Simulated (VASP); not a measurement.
These are PBE GGA, VASP's PBE PAW potentials (set 64) (plane waves; VASP) values and carry that method's errors.

VASP ran on this input.

File POSCAR:
```
C
1
    1.2336704858    -2.1367794640     0.0000000000
    1.2336704858     2.1367794640     0.0000000000
    0.0000000000    -0.0000000000     7.9271401807
C
4
Direct
  1.0000000000   0.0000000000   0.2500000000
  0.0000000000   1.0000000000   0.7500000000
  0.3333330000   0.6666670000   0.2500000000
  0.6666670000   0.3333330000   0.7500000000
```

### KPOINTS
```
Automatic mesh
0
G
  9 9 3
```

### INCAR
```
ALGO  =  Normal
EDIFF  =  1E-7
ENCUT  =  650
GGA  =  PE
IBRION  =  6
ISIF  =  3
ISMEAR  =  0
LASPH  =  .TRUE.
LCHARG  =  .FALSE.
LREAL  =  .FALSE.
LWAVE  =  .FALSE.
NELM  =  100
NFREE  =  2
NSW  =  1
POTIM  =  0.015
PREC  =  Accurate
SIGMA  =  0.05
SYSTEM  =  C
```

POTCAR, in this order: C (PBE.64 set). Program: vasp_std.

The run wrote:

**OUTCAR**
```
 ion  position               nearest neighbor table
   1  0.000  0.000  0.250-   3 1.42   3 1.42   3 1.42
   2  0.000  0.000  0.750-   4 1.42   4 1.42   4 1.42
   3  0.333  0.667  0.250-   1 1.42   1 1.42   1 1.42
   4  0.667  0.333  0.750-   2 1.42   2 1.42   2 1.42
  LATTYP: Found a hexagonal cell.
 ALAT       =     2.4673405410
 C/A-ratio  =     3.2128277589
 Subroutine PRICEL returns:
 Original cell was already a primitive cell.
 Subroutine GETGRP returns: Found 24 space group operations
The static configuration has the point symmetry D_3d.
 The point group associated with its full space group is D_6h.
The dynamic configuration has the point symmetry D_3d.
 Subroutine INISYM returns: Found 24 space group operations
 Subroutine IBZKPT returns following result:
 Found     24 irreducible k-points:

 Following reciprocal coordinates:
            Coordinates               Weight
  0.000000  0.000000  0.000000      1.000000
  0.111111 -0.000000  0.000000      6.000000
  0.222222  0.000000  0.000000      6.000000
  0.333333  0.000000  0.000000      6.000000
  0.444444  0.000000  0.000000      6.000000
...
```

File OSZICAR:
```
...
DAV:   2    -0.368967780670E+02   -0.68922E-03   -0.16062E-02  1948   0.105E+00    0.238E-01
DAV:   3    -0.368964251192E+02    0.35295E-03   -0.73755E-04  2080   0.265E-01    0.199E-02
DAV:   4    -0.368964356238E+02   -0.10505E-04   -0.28158E-05  2036   0.499E-02    0.111E-02
DAV:   5    -0.368964421718E+02   -0.65479E-05   -0.66807E-06  1968   0.211E-02    0.770E-04
DAV:   6    -0.368964421895E+02   -0.17788E-07   -0.86669E-08  1604   0.275E-03
  13 F= -.36896442E+02 E0= -.36895761E+02  d E =-.136145E-02
       N       E                     dE             d eps       ncg     rms          rms(c)
DAV:   1    -0.368912376135E+02    0.52046E-02   -0.80066E-01  2072   0.852E+00    0.251E-01
DAV:   2    -0.368920484507E+02   -0.81084E-03   -0.15900E-02  2464   0.116E+00    0.157E-01
DAV:   3    -0.368916939618E+02    0.35449E-03   -0.93956E-04  2428   0.289E-01    0.323E-02
DAV:   4    -0.368917026157E+02   -0.86540E-05   -0.13431E-04  2540   0.975E-02    0.173E-02
DAV:   5    -0.368916992100E+02    0.34057E-05   -0.76895E-06  2492   0.298E-02    0.108E-02
DAV:   6    -0.368916974226E+02    0.17874E-05   -0.72451E-06  2472   0.253E-02    0.127E-03
DAV:   7    -0.368916974640E+02   -0.41470E-07   -0.69956E-07  2484   0.691E-03
  14 F= -.36891697E+02 E0= -.36891001E+02  d E =-.139249E-02
       N       E                     dE             d eps       ncg     rms          rms(c)
DAV:   1    -0.368939543636E+02   -0.22569E-02   -0.13219E+00  2060   0.934E+00    0.357E-01
DAV:   2    -0.368926090857E+02    0.13453E-02   -0.12583E-02  2492   0.956E-01    0.204E-01
DAV:   3    -0.368916706982E+02    0.93839E-03   -0.27076E-03  2376   0.455E-01    0.269E-02
DAV:   4    -0.368916985114E+02   -0.27813E-04   -0.29801E-04  2476   0.129E-01    0.195E-02
DAV:   5    -0.368916979175E+02    0.59389E-06   -0.55501E-06  2552   0.235E-02    0.107E-02
DAV:   6    -0.368916974255E+02    0.49200E-06   -0.23187E-06  2436   0.163E-02    0.129E-03
DAV:   7    -0.368916974280E+02   -0.24781E-08   -0.28013E-07  2424   0.492E-03
  15 F= -.36891697E+02 E0= -.36891001E+02  d E =-.139248E-02
       N       E                     dE             d eps       ncg     rms          rms(c)
DAV:   1    -0.368972168658E+02   -0.55194E-02   -0.10198E+00   768   0.868E+00    0.201E-01
DAV:   2    -0.368964325352E+02    0.78433E-03   -0.90424E-03   960   0.867E-01    0.123E-01
DAV:   3    -0.368951077336E+02    0.13248E-02   -0.65334E-04   932   0.292E-01    0.581E-02
DAV:   4    -0.368948103711E+02    0.29736E-03   -0.17187E-04   928   0.147E-01    0.184E-02
DAV:   5    -0.368946786354E+02    0.13174E-03   -0.35086E-05   916   0.576E-02    0.774E-03
DAV:   6    -0.368945806272E+02    0.98008E-04   -0.10814E-05   992   0.301E-02    0.187E-03
DAV:   7    -0.368945686909E+02    0.11936E-04   -0.13279E-06   916   0.960E-03    0.667E-04
DAV:   8    -0.368945645642E+02    0.41267E-05   -0.61861E-08   624   0.237E-03    0.147E-04
DAV:   9    -0.368945643144E+02    0.24979E-06   -0.11980E-08   580   0.102E-03    0.627E-05
DAV:  10    -0.368945641655E+02    0.14896E-06   -0.33210E-09   556   0.511E-04    0.262E-05
DAV:  11    -0.368945641414E+02    0.24063E-07   -0.98373E-10   544   0.280E-04
  16 F= -.36894564E+02 E0= -.36893866E+02  d E =-.139724E-02
       N       E                     dE             d eps       ncg     rms          rms(c)
DAV:   1    -0.368946810589E+02   -0.11689E-03   -0.17461E+00   744   0.118E+01    0.259E-01
DAV:   2    -0.368947896527E+02   -0.10859E-03   -0.13268E-02   856   0.113E+00    0.157E-01
DAV:   3    -0.368945656228E+02    0.22403E-03   -0.92608E-04   940   0.347E-01    0.460E-02
DAV:   4    -0.368945855314E+02   -0.19909E-04   -0.22667E-04   920   0.170E-01    0.351E-02
DAV:   5    -0.368945630091E+02    0.22522E-04   -0.22688E-05   856   0.764E-02    0.112E-02
DAV:   6    -0.368945640421E+02   -0.10330E-05   -0.10435E-05   912   0.280E-02    0.270E-03
DAV:   7    -0.368945641386E+02   -0.96539E-07   -0.33076E-07   896   0.572E-03
  17 F= -.36894564E+02 E0= -.36893866E+02  d E =-.139723E-02
       N       E                     dE             d eps       ncg     rms          rms(c)
DAV:   1    -0.368917818412E+02    0.27822E-02   -0.10243E+00  2004   0.949E+00    0.204E-01
DAV:   2    -0.368921043123E+02   -0.32247E-03   -0.11086E-02  2496   0.909E-01    0.128E-01
DAV:   3    -0.368917057179E+02    0.39859E-03   -0.90118E-04  2444   0.278E-01    0.219E-02
DAV:   4    -0.368917068981E+02   -0.11801E-05   -0.14259E-04  2548   0.903E-02    0.125E-02
DAV:   5    -0.368917006231E+02    0.62749E-05   -0.83777E-06  2540   0.292E-02    0.473E-03
DAV:   6    -0.368916988870E+02    0.17361E-05   -0.36953E-06  2576   0.181E-02    0.137E-03
DAV:   7    -0.368916987558E+02    0.13121E-06   -0.62598E-07  2464   0.638E-03    0.642E-04
DAV:   8    -0.368916982915E+02    0.46424E-06   -0.43623E-07  2536   0.567E-03    0.295E-04
DAV:   9    -0.368916981083E+02    0.18325E-06   -0.34887E-07  2504   0.510E-03    0.245E-04
DAV:  10    -0.368916980909E+02    0.17389E-07   -0.58452E-08  1668   0.220E-03
  18 F= -.36891698E+02 E0= -.36891003E+02  d E =-.139071E-02
       N       E                     dE             d eps       ncg     rms          rms(c)
DAV:   1    -0.368939380871E+02   -0.22400E-02   -0.13346E+00  2052   0.936E+00    0.356E-01
DAV:   2    -0.368926120179E+02    0.13261E-02   -0.12837E-02  2504   0.960E-01    0.205E-01
DAV:   3    -0.368916691841E+02    0.94283E-03   -0.27024E-03  2388   0.456E-01    0.279E-02
DAV:   4    -0.368917006406E+02   -0.31457E-04   -0.33335E-04  2468   0.140E-01    0.212E-02
DAV:   5    -0.368916985968E+02    0.20438E-05   -0.84850E-06  2516   0.293E-02    0.141E-02
DAV:   6    -0.368916981034E+02    0.49344E-06   -0.49093E-06  2380   0.203E-02    0.204E-03
DAV:   7    -0.368916980739E+02    0.29461E-07   -0.36738E-07  2452   0.548E-03
  19 F= -.36891698E+02 E0= -.36891003E+02  d E =-.139071E-02
       N       E                     dE             d eps       ncg     rms          rms(c)
DAV:   1    -0.368927847304E+02   -0.10866E-02   -0.10161E+00   744   0.869E+00    0.200E-01
DAV:   2    -0.368936529957E+02   -0.86827E-03   -0.93176E-03   952   0.881E-01    0.123E-01
DAV:   3    -0.368942657354E+02   -0.61274E-03   -0.76820E-04   936   0.290E-01    0.294E-02
DAV:   4    -0.368943971718E+02   -0.13144E-03   -0.16839E-04   948   0.136E-01    0.234E-02
DAV:   5    -0.368944574135E+02   -0.60242E-04   -0.22288E-05   936   0.575E-02    0.773E-03
DAV:   6    -0.368945348019E+02   -0.77388E-04   -0.10230E-05   952   0.292E-02    0.229E-03
DAV:   7    -0.368945500031E+02   -0.15201E-04   -0.12617E-06   932   0.896E-03    0.102E-03
DAV:   8    -0.368945544216E+02   -0.44185E-05   -0.59557E-08   644   0.239E-03    0.295E-04
DAV:   9    -0.368945553574E+02   -0.93585E-06   -0.15430E-08   568   0.115E-03    0.749E-05
DAV:  10    -0.368945554760E+02   -0.11860E-06   -0.39682E-09   572   0.551E-04    0.299E-05
DAV:  11    -0.368945554714E+02    0.46050E-08   -0.11048E-09   536   0.288E-04
  20 F= -.36894555E+02 E0= -.36893857E+02  d E =-.139734E-02
       N       E                     dE             d eps       ncg     rms          rms(c)
DAV:   1    -0.368947122366E+02   -0.15676E-03   -0.17443E+00   752   0.118E+01    0.259E-01
DAV:   2    -0.368947821196E+02   -0.69883E-04   -0.12937E-02   848   0.112E+00    0.157E-01
DAV:   3    -0.368945415421E+02    0.24058E-03   -0.97545E-04   940   0.337E-01    0.363E-02
DAV:   4    -0.368945654140E+02   -0.23872E-04   -0.22950E-04   908   0.153E-01    0.261E-02
DAV:   5    -0.368945549193E+02    0.10495E-04   -0.92431E-06   952   0.576E-02    0.113E-02
DAV:   6    -0.368945552879E+02   -0.36867E-06   -0.57689E-06   896   0.229E-02    0.247E-03
DAV:   7    -0.368945554230E+02   -0.13503E-06   -0.47426E-07   964   0.649E-03    0.113E-03
DAV:   8    -0.368945554566E+02   -0.33649E-07   -0.28198E-08   616   0.190E-03
  21 F= -.36894555E+02 E0= -.36893857E+02  d E =-.139734E-02
```

### OUTCAR
```
------------------------ aborting loop because EDIFF is reached ----------------------------------------
  FORCE on cell =-STRESS in cart. coord.  units (eV):
  Direction    XX          YY          ZZ          XY          YZ          ZX
  --------------------------------------------------------------------------------------
  Total       -0.0639343     -0.0639343     -0.0459123      0.0000000      0.0000000      0.0000000
  in kB       -2.4509768     -2.4509757     -1.7600868      0.0000000      0.0000000      0.0000000
  external PRESSURE =      -2.2206798 kB  Pullay stress =       0.0000000 kB
  volume of cell :       41.79
      direct lattice vectors                 reciprocal lattice vectors
     1.233670486 -2.136779464  0.000000000     0.405294611 -0.233997007  0.000000000
     1.233670486  2.136779464  0.000000000     0.405294611  0.233997007  0.000000000
     0.000000000  0.000000000  7.927140181     0.000000000  0.000000000  0.126148898
 POSITION                                       TOTAL-FORCE (eV/Angst)
 -----------------------------------------------------------------------------------
      0.00000      0.00000      1.98179         0.000000      0.000000     -0.249982
      0.00000      0.00000      5.94536        -0.000000      0.000000     -0.000684
      1.23367      0.71226      1.96679        -0.000000      0.000000      0.250976
      1.23367     -0.71226      5.94536         0.000000     -0.000000     -0.000310
 -----------------------------------------------------------------------------------
    total drift:                               -0.000000     -0.000000     -0.000001
  FREE ENERGIE OF THE ION-ELECTRON SYSTEM (eV)
  ---------------------------------------------------
  free  energy   TOTEN  =       -36.8945554566 eV

  energy  without entropy=      -36.8931581175  energy(sigma->0) =      -36.89385679

   1 f  =   42.051197 THz   264.215464 2PiTHz 1402.676951 cm-1   173.909699 meV
             X         Y         Z           dx          dy          dz
      0.000000  0.000000  1.981785     0.499996   -0.000000   -0.000000
      0.000000  0.000000  5.945355     0.499996   -0.000000    0.000000
      1.233670  0.712261  1.981785    -0.500004    0.000000   -0.000000
      1.233670 -0.712261  5.945355    -0.500004    0.000000    0.000000

   2 f  =   42.051187 THz   264.215402 2PiTHz 1402.676625 cm-1   173.909659 meV
             X         Y         Z           dx          dy          dz
      0.000000  0.000000  1.981785     0.000000    0.499996   -0.000000
      0.000000  0.000000  5.945355     0.000000    0.499996    0.000000
      1.233670  0.712261  1.981785    -0.000000   -0.500004    0.000000
      1.233670 -0.712261  5.945355    -0.000000   -0.500004    0.000000

   3 f  =   42.039565 THz   264.142380 2PiTHz 1402.288961 cm-1   173.861594 meV
             X         Y         Z           dx          dy          dz
      0.000000  0.000000  1.981785     0.500043   -0.000000    0.000000
      0.000000  0.000000  5.945355    -0.500043    0.000000    0.000000
      1.233670  0.712261  1.981785    -0.499957    0.000000    0.000000
      1.233670 -0.712261  5.945355     0.499957   -0.000000    0.000000

   4 f  =   42.039556 THz   264.142318 2PiTHz 1402.288634 cm-1   173.861554 meV
             X         Y         Z           dx          dy          dz
      0.000000  0.000000  1.981785    -0.000000   -0.500043   -0.000000
      0.000000  0.000000  5.945355     0.000000    0.500043    0.000000
      1.233670  0.712261  1.981785     0.000000    0.499957   -0.000000
      1.233670 -0.712261  5.945355    -0.000000   -0.499957    0.000000

   5 f  =   26.076265 THz   163.842007 2PiTHz  869.810585 cm-1   107.842719 meV
             X         Y         Z           dx          dy          dz
      0.000000  0.000000  1.981785    -0.000000   -0.000000   -0.499991
      0.000000  0.000000  5.945355     0.000000    0.000000   -0.499991
      1.233670  0.712261  1.981785     0.000000    0.000000    0.500009
      1.233670 -0.712261  5.945355    -0.000000    0.000000    0.500009

   6 f  =   26.027137 THz   163.533325 2PiTHz  868.171839 cm-1   107.639541 meV
             X         Y         Z           dx          dy          dz
      0.000000  0.000000  1.981785    -0.000000   -0.000000   -0.498858
      0.000000  0.000000  5.945355     0.000000   -0.000000    0.498858
      1.233670  0.712261  1.981785     0.000000    0.000000    0.501140
      1.233670 -0.712261  5.945355    -0.000000   -0.000000   -0.501140

   7 f  =    1.072492 THz     6.738668 2PiTHz   35.774492 cm-1     4.435470 meV
             X         Y         Z           dx          dy          dz
      0.000000  0.000000  1.981785     0.000000    0.000000    0.501140
      0.000000  0.000000  5.945355     0.000000    0.000000   -0.501140
      1.233670  0.712261  1.981785     0.000000    0.000000    0.498858
      1.233670 -0.712261  5.945355     0.000000    0.000000   -0.498858

   8 f/i=    0.000295 THz     0.001852 2PiTHz    0.009830 cm-1     0.001219 meV
             X         Y         Z           dx          dy          dz
      0.000000  0.000000  1.981785     0.448079   -0.221875    0.000000
      0.000000  0.000000  5.945355     0.448079   -0.221875    0.000000
      1.233670  0.712261  1.981785     0.448073   -0.221872    0.000000
      1.233670 -0.712261  5.945355     0.448073   -0.221872    0.000000

   9 f/i=    0.000295 THz     0.001852 2PiTHz    0.009831 cm-1     0.001219 meV
             X         Y         Z           dx          dy          dz
      0.000000  0.000000  1.981785     0.221875    0.448079    0.000000
      0.000000  0.000000  5.945355     0.221875    0.448079    0.000000
      1.233670  0.712261  1.981785     0.221872    0.448073    0.000000
      1.233670 -0.712261  5.945355     0.221872    0.448073    0.000000

  10 f/i=    0.000485 THz     0.003046 2PiTHz    0.016170 cm-1     0.002005 meV
             X         Y         Z           dx          dy          dz
      0.000000  0.000000  1.981785     0.000000   -0.000000   -0.500009
      0.000000  0.000000  5.945355     0.000000   -0.000000   -0.500009
      1.233670  0.712261  1.981785     0.000000   -0.000000   -0.499991
      1.233670 -0.712261  5.945355     0.000000   -0.000000   -0.499991

  11 f/i=    0.404380 THz     2.540794 2PiTHz   13.488664 cm-1     1.672380 meV
             X         Y         Z           dx          dy          dz
      0.000000  0.000000  1.981785     0.000001    0.499957   -0.000000
      0.000000  0.000000  5.945355    -0.000001   -0.499957   -0.000000
      1.233670  0.712261  1.981785     0.000001    0.500043   -0.000000
      1.233670 -0.712261  5.945355    -0.000001   -0.500043   -0.000000

  12 f/i=    0.404380 THz     2.540795 2PiTHz   13.488667 cm-1     1.672381 meV
             X         Y         Z           dx          dy          dz
      0.000000  0.000000  1.981785     0.499957   -0.000001    0.000000
      0.000000  0.000000  5.945355    -0.499957    0.000001    0.000000
      1.233670  0.712261  1.981785     0.500043   -0.000001    0.000000
      1.233670 -0.712261  5.945355    -0.500043    0.000001    0.000000

...
```
(Selected blocks of OUTCAR.)

Without a dispersion term in the relaxation, distances and binding between the weakly bound layers, chains or molecules are unreliable, and so is what depends on them. Here that includes the two imaginary modes near 13 cm-1, in which neighbouring layers slide over each other: the layers stand too far apart, and so weak a restoring force also hangs on the k-mesh, which was not converged for it. They don't show that graphite's stacking is unstable; real graphite is stable against this sliding.

The in-plane stretching modes near 1402 cm-1 are well too low, and this is mainly an artefact of the k-mesh, not an error of PBE. The coarse 9 9 3 mesh includes the K point, where graphite's bands touch, and with so narrow a smearing it gives the states there too much weight, which softens these modes.

The compound is C in the graphite structure. It was relaxed first, which changed the volume by +19 %.
